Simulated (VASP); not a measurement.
Computed with PBE GGA, VASP's PBE PAW potentials (set 64) (plane waves; VASP).

VASP ran on this input.

**INCAR**
```
SYSTEM=Ga32As32H
PREC=Normal; ENCUT=400; LREAL=Auto
LASPH=T; ISYM=0; NELECT=255.0
EDIFF=1E-5; NELM=100; NELMIN=4
ALGO=Fast; LMAXMIX=4
ISMEAR=0; SIGMA=0.05
GGA=PE
ISPIN=2; MAGMOM=65*0.0154; NUPDOWN=1
IBRION=2; NSW=120; ISIF=2
EDIFFG=-0.03
LWAVE=F; LCHARG=F; LORBIT=10
```

POSCAR:
```
Ga32As32H
1
   11.5222104212     0.0000000000     0.0000000000
    0.0000000000    11.5222104212    -0.0000000000
   -0.0000000000    -0.0000000000    11.5222104212
Ga As H
32 32 1
Direct
  0.4993404397   0.9969251786   0.9980497555
  0.7527837826   0.2496677137   0.9990249050
  0.7501828718   0.9996438385   0.2492434781
  0.9999734678   0.9996553203   0.9987523908
  0.2507890577   0.2504059421   0.0020977321
  0.4996903641   0.4991944590   0.0014606567
  0.7496821464   0.7494870105   0.9986817130
  0.2496844761   0.9999082750   0.2503902828
  0.5029671785   0.2479369572   0.2485378746
  0.7522279620   0.5014308974   0.2497524828
  0.4999633747   0.9984963463   0.4999208531
  0.7527575969   0.2495090577   0.5010292355
  0.7496075543   0.9999646671   0.7480500152
  0.9975588266   0.4995379584   0.9980141213
  0.2491324540   0.7522185833   0.9986071829
  0.0004578777   0.2494314044   0.2504906406
  0.2483672577   0.5032984015   0.2479778666
  0.5011455994   0.7518815810   0.2495513191
  0.0013773692   0.0012923486   0.5006561156
  0.2616503753   0.2615594753   0.4926591396
  0.4672401601   0.4672059557   0.4713558215
  0.7468242452   0.7466315011   0.5022695038
  0.2484072566   0.0026447308   0.7472779828
  0.5025777696   0.2479084069   0.7562224887
  0.7463532919   0.5027646405   0.7461002594
  0.9988193978   0.7511033389   0.2494781063
  0.9990042975   0.4995687531   0.4997674218
  0.2495706870   0.7525368577   0.5008925587
  0.0030555646   0.2484978506   0.7473838289
  0.2479716783   0.5024263119   0.7563736648
  0.5023212271   0.7461078493   0.7461982205
  0.9996666450   0.7496005378   0.7481709906
  0.6268270740   0.1230392548   0.1222122749
  0.8761092836   0.3752066444   0.1262099140
  0.8757296141   0.1245336234   0.3757800914
  0.1251323866   0.1249259270   0.1259357741
  0.3757400845   0.3755776853   0.1283846913
  0.6254801536   0.6254115416   0.1259900021
  0.8749460483   0.8755259600   0.1250033699
  0.3776975572   0.1242243555   0.3744609242
  0.6313118499   0.3719939570   0.3726918989
  0.8754849784   0.6268255781   0.3765081372
  0.6246691696   0.1259147571   0.6254378479
  0.8757077581   0.3756974249   0.6274214970
  0.8765887840   0.1249699927   0.8740615407
  0.1225194841   0.6274672294   0.1227060689
  0.3747997736   0.8755557751   0.1258906046
  0.1247771518   0.3777481088   0.3739902351
  0.3718961744   0.6310842675   0.3726815149
  0.6267010590   0.8752298066   0.3763232926
  0.1305212499   0.1303681656   0.6198052644
  0.3736417846   0.3736969739   0.6411986276
  0.6169150040   0.6172089407   0.6175801428
  0.8749727829   0.8751241859   0.6249637888
  0.3743512637   0.1238896901   0.8774744023
  0.6278629187   0.3764030596   0.8775675989
  0.8743297203   0.6255131033   0.8741406983
  0.1245404405   0.8758869591   0.3758348976
  0.1258612627   0.6246685478   0.6255567907
  0.3755896602   0.8756172956   0.6274981574
  0.1240671983   0.3744053758   0.8778122012
  0.3763357720   0.6275024557   0.8779673373
  0.6256341592   0.8742030948   0.8739536078
  0.1249726847   0.8763301833   0.8739652631
  0.3763504605   0.3761359296   0.3946349334
```

**KPOINTS**
```
kpoints
0
Gamma
 1 1 1
```

POTCAR, in this order: Ga As H (PBE.64 set). Program: vasp_gam.

Output of the run:

OSZICAR:
```
...
       N       E                     dE             d eps       ncg     rms          rms(c)
DAV:   1    -0.265649903634E+03   -0.37105E-02   -0.97131E-01   656   0.175E+00    0.252E-01
RMM:   2    -0.265652281048E+03   -0.23774E-02   -0.30022E-02   656   0.314E-01    0.120E-01
RMM:   3    -0.265652726427E+03   -0.44538E-03   -0.51592E-03   697   0.126E-01    0.677E-02
RMM:   4    -0.265652749999E+03   -0.23572E-04   -0.67968E-04   662   0.495E-02    0.190E-02
RMM:   5    -0.265652764931E+03   -0.14932E-04   -0.14014E-04   630   0.220E-02    0.887E-03
RMM:   6    -0.265652767082E+03   -0.21511E-05   -0.25299E-05   442   0.933E-03
   8 F= -.26565277E+03 E0= -.26563520E+03  d E =-.128825E-01  mag=     1.0000
       N       E                     dE             d eps       ncg     rms          rms(c)
DAV:   1    -0.265644653998E+03    0.81109E-02   -0.38457E+00   656   0.350E+00    0.507E-01
RMM:   2    -0.265653916714E+03   -0.92627E-02   -0.11931E-01   656   0.630E-01    0.244E-01
RMM:   3    -0.265655588596E+03   -0.16719E-02   -0.20264E-02   698   0.251E-01    0.137E-01
RMM:   4    -0.265655651713E+03   -0.63116E-04   -0.26287E-03   659   0.988E-02    0.383E-02
RMM:   5    -0.265655711155E+03   -0.59443E-04   -0.56817E-04   690   0.444E-02    0.192E-02
RMM:   6    -0.265655719699E+03   -0.85434E-05   -0.10569E-04   559   0.188E-02    0.116E-02
RMM:   7    -0.265655721411E+03   -0.17120E-05   -0.23899E-05   442   0.904E-03
   9 F= -.26565572E+03 E0= -.26563764E+03  d E =-.158368E-01  mag=     1.0000
       N       E                     dE             d eps       ncg     rms          rms(c)
DAV:   1    -0.265653283796E+03    0.24359E-02   -0.10097E+00   656   0.182E+00    0.259E-01
RMM:   2    -0.265655727600E+03   -0.24438E-02   -0.31380E-02   656   0.323E-01    0.126E-01
RMM:   3    -0.265656157708E+03   -0.43011E-03   -0.52723E-03   693   0.129E-01    0.703E-02
RMM:   4    -0.265656172006E+03   -0.14297E-04   -0.71000E-04   662   0.508E-02    0.197E-02
RMM:   5    -0.265656186423E+03   -0.14417E-04   -0.14773E-04   638   0.226E-02    0.971E-03
RMM:   6    -0.265656188445E+03   -0.20222E-05   -0.26657E-05   446   0.954E-03
  10 F= -.26565619E+03 E0= -.26563835E+03  d E =-.163039E-01  mag=     1.0000
       N       E                     dE             d eps       ncg     rms          rms(c)
DAV:   1    -0.265655671832E+03    0.51459E-03   -0.35482E-01   656   0.107E+00    0.152E-01
RMM:   2    -0.265656519108E+03   -0.84728E-03   -0.10892E-02   656   0.190E-01    0.739E-02
RMM:   3    -0.265656671565E+03   -0.15246E-03   -0.18396E-03   695   0.758E-02    0.413E-02
RMM:   4    -0.265656677812E+03   -0.62470E-05   -0.23920E-04   658   0.299E-02    0.114E-02
RMM:   5    -0.265656683340E+03   -0.55283E-05   -0.50681E-05   514   0.134E-02
  11 F= -.26565668E+03 E0= -.26563870E+03  d E =-.167988E-01  mag=     1.0000
       N       E                     dE             d eps       ncg     rms          rms(c)
DAV:   1    -0.265658484346E+03   -0.18065E-02   -0.10773E-01   688   0.589E-01    0.815E-02
RMM:   2    -0.265658711568E+03   -0.22722E-03   -0.29788E-03   656   0.100E-01    0.413E-02
RMM:   3    -0.265658750103E+03   -0.38536E-04   -0.50966E-04   690   0.405E-02    0.223E-02
RMM:   4    -0.265658753172E+03   -0.30687E-05   -0.72933E-05   556   0.163E-02
  12 F= -.26565875E+03 E0= -.26564070E+03  d E =-.206983E-02  mag=     1.0000
       N       E                     dE             d eps       ncg     rms          rms(c)
DAV:   1    -0.265658555018E+03    0.19508E-03   -0.95450E-01   656   0.176E+00    0.246E-01
RMM:   2    -0.265660510164E+03   -0.19551E-02   -0.26283E-02   656   0.299E-01    0.124E-01
RMM:   3    -0.265660813974E+03   -0.30381E-03   -0.43455E-03   686   0.120E-01    0.656E-02
RMM:   4    -0.265660846058E+03   -0.32085E-04   -0.72555E-04   674   0.486E-02    0.204E-02
RMM:   5    -0.265660858602E+03   -0.12544E-04   -0.12435E-04   612   0.214E-02    0.972E-03
RMM:   6    -0.265660860780E+03   -0.21778E-05   -0.24355E-05   442   0.930E-03
  13 F= -.26566086E+03 E0= -.26564269E+03  d E =-.417744E-02  mag=     1.0000
       N       E                     dE             d eps       ncg     rms          rms(c)
DAV:   1    -0.265663312249E+03   -0.24536E-02   -0.22986E-02   736   0.280E-01    0.546E-02
RMM:   2    -0.265663423427E+03   -0.11118E-03   -0.13457E-03   656   0.668E-02    0.205E-02
RMM:   3    -0.265663439370E+03   -0.15943E-04   -0.19064E-04   663   0.257E-02    0.114E-02
RMM:   4    -0.265663439486E+03   -0.11561E-06   -0.29309E-05   446   0.101E-02
  14 F= -.26566344E+03 E0= -.26564518E+03  d E =-.257871E-02  mag=     1.0000
       N       E                     dE             d eps       ncg     rms          rms(c)
DAV:   1    -0.265665740041E+03   -0.23007E-02   -0.19289E-01   656   0.811E-01    0.157E-01
RMM:   2    -0.265666688672E+03   -0.94863E-03   -0.11337E-02   656   0.194E-01    0.592E-02
RMM:   3    -0.265666830988E+03   -0.14232E-03   -0.16221E-03   673   0.748E-02    0.334E-02
RMM:   4    -0.265666835171E+03   -0.41831E-05   -0.24824E-04   662   0.294E-02    0.120E-02
RMM:   5    -0.265666839678E+03   -0.45074E-05   -0.53737E-05   520   0.134E-02
  15 F= -.26566684E+03 E0= -.26564835E+03  d E =-.597890E-02  mag=     1.0000
       N       E                     dE             d eps       ncg     rms          rms(c)
DAV:   1    -0.265667948932E+03   -0.11138E-02   -0.13853E-02   720   0.219E-01    0.419E-02
RMM:   2    -0.265668015154E+03   -0.66221E-04   -0.79568E-04   656   0.513E-02    0.152E-02
RMM:   3    -0.265668027611E+03   -0.12458E-04   -0.12994E-04   629   0.210E-02    0.925E-03
RMM:   4    -0.265668027894E+03   -0.28248E-06   -0.16093E-05   416   0.798E-03
  16 F= -.26566803E+03 E0= -.26564950E+03  d E =-.118822E-02  mag=     1.0000
       N       E                     dE             d eps       ncg     rms          rms(c)
DAV:   1    -0.265669077395E+03   -0.10498E-02   -0.12393E-01   656   0.654E-01    0.124E-01
RMM:   2    -0.265669662494E+03   -0.58510E-03   -0.70783E-03   656   0.153E-01    0.448E-02
RMM:   3    -0.265669773798E+03   -0.11130E-03   -0.11650E-03   697   0.625E-02    0.276E-02
RMM:   4    -0.265669775094E+03   -0.12965E-05   -0.14058E-04   656   0.237E-02    0.112E-02
RMM:   5    -0.265669778439E+03   -0.33451E-05   -0.35487E-05   468   0.116E-02
  17 F= -.26566978E+03 E0= -.26565116E+03  d E =-.293876E-02  mag=     1.0000
       N       E                     dE             d eps       ncg     rms          rms(c)
DAV:   1    -0.265670653708E+03   -0.87861E-03   -0.42191E-02   688   0.381E-01    0.623E-02
RMM:   2    -0.265670839841E+03   -0.18613E-03   -0.22306E-03   656   0.845E-02    0.226E-02
RMM:   3    -0.265670878790E+03   -0.38949E-04   -0.37880E-04   690   0.351E-02    0.157E-02
RMM:   4    -0.265670880708E+03   -0.19180E-05   -0.50413E-05   497   0.135E-02
  18 F= -.26567088E+03 E0= -.26565216E+03  d E =-.110227E-02  mag=     1.0000
       N       E                     dE             d eps       ncg     rms          rms(c)
DAV:   1    -0.265671024739E+03   -0.14595E-03   -0.37293E-02   656   0.357E-01    0.584E-02
RMM:   2    -0.265671189350E+03   -0.16461E-03   -0.19730E-03   656   0.796E-02    0.215E-02
RMM:   3    -0.265671225234E+03   -0.35884E-04   -0.34316E-04   691   0.333E-02    0.150E-02
RMM:   4    -0.265671227225E+03   -0.19913E-05   -0.45398E-05   483   0.128E-02
  19 F= -.26567123E+03 E0= -.26565242E+03  d E =-.144879E-02  mag=     1.0000
       N       E                     dE             d eps       ncg     rms          rms(c)
DAV:   1    -0.265671521803E+03   -0.29657E-03   -0.17034E-02   720   0.240E-01    0.389E-02
RMM:   2    -0.265671595784E+03   -0.73981E-04   -0.88425E-04   656   0.527E-02    0.142E-02
RMM:   3    -0.265671611634E+03   -0.15850E-04   -0.15228E-04   623   0.219E-02    0.959E-03
RMM:   4    -0.265671612506E+03   -0.87158E-06   -0.19581E-05   418   0.842E-03
  20 F= -.26567161E+03 E0= -.26565268E+03  d E =-.385281E-03  mag=     1.0000
```

File OUTCAR:
```
------------------------ aborting loop because EDIFF is reached ----------------------------------------
  FORCE on cell =-STRESS in cart. coord.  units (eV):
  Direction    XX          YY          ZZ          XY          YZ          ZX
  --------------------------------------------------------------------------------------
  Total      -12.2738712    -12.2640492    -12.3480255     -3.2093837     -2.8570191     -2.9841261
  in kB      -12.8553746    -12.8450873    -12.9330421     -3.3614358     -2.9923771     -3.1255061
  external PRESSURE =     -12.8778347 kB  Pullay stress =       0.0000000 kB
  volume of cell :     1529.70
      direct lattice vectors                 reciprocal lattice vectors
    11.522210421  0.000000000  0.000000000     0.086788903  0.000000000  0.000000000
     0.000000000 11.522210421  0.000000000     0.000000000  0.086788903  0.000000000
     0.000000000  0.000000000 11.522210421     0.000000000  0.000000000  0.086788903
  FREE ENERGIE OF THE ION-ELECTRON SYSTEM (eV)
  ---------------------------------------------------
  free  energy   TOTEN  =      -265.6716125059 eV

  energy  without entropy=     -265.6337386356  energy(sigma->0) =     -265.65267557

 total charge

# of ion       s       p       d       tot
------------------------------------------
    1        1.062   1.135   0.121   2.318
    2        1.059   1.129   0.122   2.310
    3        1.060   1.130   0.122   2.312
    4        1.063   1.126   0.121   2.310
    5        1.063   1.124   0.121   2.308
    6        1.061   1.126   0.121   2.309
    7        1.064   1.128   0.121   2.312
    8        1.063   1.124   0.121   2.308
    9        1.059   1.107   0.126   2.293
   10        1.063   1.131   0.123   2.317
   11        1.061   1.127   0.121   2.310
   12        1.063   1.131   0.123   2.317
   13        1.064   1.127   0.121   2.312
   14        1.062   1.136   0.121   2.319
   15        1.060   1.130   0.122   2.311
   16        1.063   1.123   0.121   2.307
   17        1.059   1.108   0.127   2.293
   18        1.063   1.131   0.123   2.317
   19        1.062   1.135   0.121   2.318
   20        1.058   1.105   0.127   2.290
   21        1.062   1.180   0.154   2.395
   22        1.063   1.121   0.119   2.303
   23        1.060   1.130   0.122   2.312
   24        1.063   1.132   0.123   2.318
   25        1.063   1.120   0.119   2.301
   26        1.060   1.131   0.122   2.312
   27        1.061   1.127   0.121   2.310
   28        1.063   1.131   0.123   2.317
   29        1.059   1.130   0.122   2.311
   30        1.064   1.132   0.123   2.319
   31        1.063   1.120   0.119   2.301
   32        1.064   1.128   0.121   2.312
   33        1.204   1.564   0.023   2.792
   34        1.205   1.570   0.024   2.799
   35        1.205   1.570   0.024   2.799
   36        1.203   1.569   0.023   2.796
   37        1.205   1.562   0.025   2.792
   38        1.201   1.571   0.023   2.796
   39        1.202   1.570   0.024   2.796
   40        1.205   1.563   0.025   2.793
   41        1.208   1.572   0.025   2.804
   42        1.203   1.571   0.024   2.798
   43        1.201   1.571   0.023   2.796
   44        1.203   1.571   0.024   2.797
   45        1.202   1.569   0.024   2.795
   46        1.204   1.565   0.024   2.793
   47        1.205   1.570   0.024   2.799
   48        1.205   1.563   0.025   2.792
   49        1.208   1.572   0.025   2.805
   50        1.203   1.571   0.024   2.798
   51        1.204   1.564   0.023   2.792
   52        1.208   1.572   0.025   2.805
   53        1.234   1.498   0.021   2.753
   54        1.205   1.563   0.024   2.792
   55        1.205   1.570   0.024   2.799
   56        1.203   1.570   0.024   2.797
   57        1.205   1.562   0.024   2.792
   58        1.205   1.570   0.024   2.799
   59        1.201   1.571   0.023   2.796
   60        1.203   1.571   0.024   2.797
   61        1.205   1.570   0.024   2.800
   62        1.203   1.571   0.024   2.797
   63        1.205   1.562   0.024   2.791
   64        1.202   1.569   0.024   2.796
   65        0.518   0.008   0.000   0.526
--------------------------------------------------
tot         73.057  86.223   4.696 163.975

 magnetization (x)

# of ion       s       p       d       tot
------------------------------------------
    1       -0.001   0.003   0.002   0.004
    2       -0.001   0.003   0.002   0.005
    3       -0.001   0.003   0.002   0.005
    4       -0.001   0.003   0.002   0.004
    5       -0.001   0.003   0.002   0.004
    6       -0.001   0.003   0.002   0.004
    7       -0.001   0.003   0.002   0.004
    8       -0.001   0.003   0.002   0.004
    9       -0.001   0.003   0.002   0.005
   10       -0.001   0.003   0.002   0.004
   11       -0.001   0.003   0.002   0.004
   12       -0.001   0.003   0.002   0.004
   13       -0.001   0.003   0.002   0.004
   14       -0.001   0.003   0.002   0.004
   15       -0.001   0.003   0.002   0.005
   16       -0.001   0.003   0.002   0.004
...
```
(Selected blocks of OUTCAR.)

### CONTCAR
```
Ga32As32H
   1.00000000000000
    11.5222104212000005    0.0000000000000000    0.0000000000000000
     0.0000000000000000   11.5222104212000005    0.0000000000000000
     0.0000000000000000    0.0000000000000000   11.5222104212000005
  Ga              As              H
    32    32     1
Direct
     0.4996187076518047    0.9985091816173481    0.9980411013595203
     0.7512044646149658    0.2498135086003151    0.0001157957771360
     0.7509391547933105    0.0000168065712407    0.2489789417368715
     0.0002336653921315    0.9998890173620585    0.9994904389067807
     0.2507325452965620    0.2505774328544857    0.0014467347366281
     0.4993219860732613    0.4997878294034464    0.0009255723080558
     0.7497016291130510    0.7494856028088521    0.9992307190444139
     0.2506767185748759    0.0010919963757184    0.2512741108471799
     0.5016539552218450    0.2501171810488957    0.2507210918185109
     0.7536899684803602    0.5021325144207676    0.2493626811555338
     0.5001129751275156    0.9996921602332736    0.4999591359019037
     0.7533654170788230    0.2492644138259117    0.5022293287326998
     0.7497624921097356    0.9994620334927906    0.7492032547114756
     0.9984128823964508    0.4995253380031248    0.9982293014612728
     0.2500507773687781    0.7512780341153039    0.0005153673440492
     0.0013343704495639    0.2505944025444598    0.2511852927209287
     0.2498740747937146    0.5014968623064638    0.2510223187455322
     0.5022653434684266    0.7536365039937413    0.2494141831065229
     0.9986108341577974    0.9986202480825869    0.4992115396872047
     0.2516652136767842    0.2515790935129835    0.5014842350769415
     0.4610722527456451    0.4612083084255209    0.4606770796426111
     0.7468756004723223    0.7468861912998549    0.5028554264952485
     0.2497107692922058    0.0008393857129914    0.7502273210424919
     0.5024638985191050    0.2496771578559425    0.7539537256212552
     0.7460654008863753    0.5033658323434005    0.7465303685400231
     0.0004279414374414    0.7504148629901843    0.2490301102848960
     0.9991194268783290    0.4999426259124852    0.5004898539463148
     0.2493530635654767    0.7534717462947599    0.5022789131216200
     0.0008611378159980    0.2496047665109877    0.7506381410400964
     0.2495924663063021    0.5021650084674747    0.7539568817445583
     0.5031632269352545    0.7461921635206341    0.7464508189948114
     0.0001285429982315    0.7495746487536020    0.7494048511394478
     0.6259330529299392    0.1241882137686114    0.1238730734361657
     0.8768641715899178    0.3753459351392041    0.1255775038708820
     0.8761601163519541    0.1252962373659426    0.3752587770223904
     0.1256879176306821    0.1255424560858231    0.1259578271044357
     0.3758076092158215    0.3759499570998122    0.1271397934659553
     0.6256272767509238    0.6255990084571023    0.1259006867967386
     0.8757292426692557    0.8753714003734258    0.1249041305064725
     0.3763460420428236    0.1262329835391180    0.3764652421219455
     0.6340255555298887    0.3723410552876092    0.3723126325022726
     0.8764571320380661    0.6277202642571328    0.3764843061494443
     0.6254110472622062    0.1258235382447406    0.6256854391082627
     0.8760516850285966    0.3764497017921829    0.6280202845591026
     0.8756874519359129    0.1252688192416820    0.8752878951377081
     0.1243230708181049    0.6257042420294595    0.1238543887899778
     0.3755620910532063    0.8769435879231815    0.1256185992386305
     0.1259873582658342    0.3763953391457767    0.3768494881543707
     0.3722165464249161    0.6341162795991339    0.3722492321963501
     0.6277993882827616    0.8765517347234296    0.3764219822304468
     0.1245587251043368    0.1246364636107455    0.6252361296548424
     0.3731769394559933    0.3731034338038602    0.6345700113236137
     0.6181844739633450    0.6183241233128935    0.6177027295978115
     0.8749789554885762    0.8746723103903563    0.6256051138967536
     0.3752863229246042    0.1255503908285068    0.8764043714914792
     0.6275096640147275    0.3770233039094588    0.8770437759155489
     0.8747160351160816    0.6257486894236026    0.8743856237800668
     0.1252260836903907    0.8761006692390179    0.3753035071224212
     0.1259289374003324    0.6252444332087961    0.6256219150182639
     0.3766485705581065    0.8763174917895313    0.6276890381788959
     0.1255340778770283    0.3752896879728340    0.8766563065929587
     0.3766376831206064    0.6276928589023081    0.8768359425932574
     0.6257781553690942    0.8745455519251331    0.8744267885769675
     0.1256514508829856    0.8756591817468962    0.8753109781978625
     0.3756632657204944    0.3756657968010762    0.3768938488751812
```

The cell is charged, with a uniform compensating background. The supercell is sampled at Γ alone, which is coarse: total energies, pressure and levels can be off, energies of defects by several tenths of an eV.

The cell is a supercell with a defect, built from GaAs (zinc blende): H_i, charge +2. The unpaired spin is spread over all the As atoms, with none on H: the last electron was taken from the host's valence band, so this isn't a true +2 state of the hydrogen. H ends bound to one Ga atom. Only this site was relaxed here, and it may be a local minimum. The energy has no correction for the charge.
